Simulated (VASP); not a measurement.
These are PBE GGA, VASP's PBE PAW potentials (set 64) (plane waves; VASP 6.6.1) values and carry that method's errors.

VASP input:

KPOINTS:
```
Automatic mesh
0
Gamma
5 5 5
0 0 0
```

POSCAR:
```
Mg2Sn
1.0
  0.0000000000   3.4476000000   3.4476000000
  3.4476000000   0.0000000000   3.4476000000
  3.4476000000   3.4476000000   0.0000000000
Mg Sn
2 1
direct
  0.2500000000   0.2500000000   0.2500000000
  0.7500000000   0.7500000000   0.7500000000
  0.0000000000   0.0000000000   0.0000000000
```

### INCAR
```
EDIFF  =  1E-6
LASPH  =  .TRUE.
ALGO  =  Normal
ENCUT  =  400
SYSTEM  =  Mg2Sn
ISIF  =  2   # forces and stress, cell fixed
LWAVE  =  .FALSE.
LMAXMIX  =  4   # l cut-off of mixed one-centre charges
LCHARG  =  .FALSE.
LREAL  =  .FALSE.   # projection in real space or not
NELM  =  100
GGA  =  PE
ISMEAR  =  2
PREC  =  Accurate
SIGMA  =  0.02   # width (eV)
```

POTCAR, in this order: Mg Sn_d (PBE.64 set). Program: vasp_std.

Unless said otherwise, spin-orbit coupling is left out, though it shifts the bands of the heavy elements here.

**Question.** Estimate the energy per atom (σ→0), pressure, band gap (on the k-mesh).

**Answer.** 
The energy per atom (σ→0) comes out as -2449 meV/atom and the band gap (on the k-mesh) comes out as none (metal, semimetal or under 0.01 eV). The pressure comes out as -1.37 GPa.

### OSZICAR
```
...
DAV:   7    -0.734593239193E+01    0.60076E-01   -0.24795E-01   315   0.319E+00    0.492E-01
DAV:   8    -0.734727690177E+01   -0.13445E-02   -0.30601E-02   300   0.207E+00    0.196E-01
DAV:   9    -0.734721786810E+01    0.59034E-04   -0.81578E-03   325   0.827E-01    0.888E-02
DAV:  10    -0.734692623387E+01    0.29163E-03   -0.67537E-04   280   0.150E-01    0.298E-02
DAV:  11    -0.734691655880E+01    0.96751E-05   -0.11116E-04   313   0.915E-02    0.186E-02
DAV:  12    -0.734691653228E+01    0.26518E-07   -0.70110E-05   270   0.432E-02    0.117E-02
DAV:  13    -0.734691607135E+01    0.46093E-06   -0.37378E-06   320   0.127E-02
   1 F= -.73469161E+01 E0= -.73468653E+01  d E =-.203108E-03
```

The compound is Mg2Sn in the antifluorite structure. The cell was not relaxed at this level. The k-mesh is coarse (spacing up to 0.32 per Å, 2π included), so the numbers may not be converged in it. The run is one of a series of settings (ISMEAR = 2, SIGMA = 0.02 against the base run), some of them coarse on purpose.
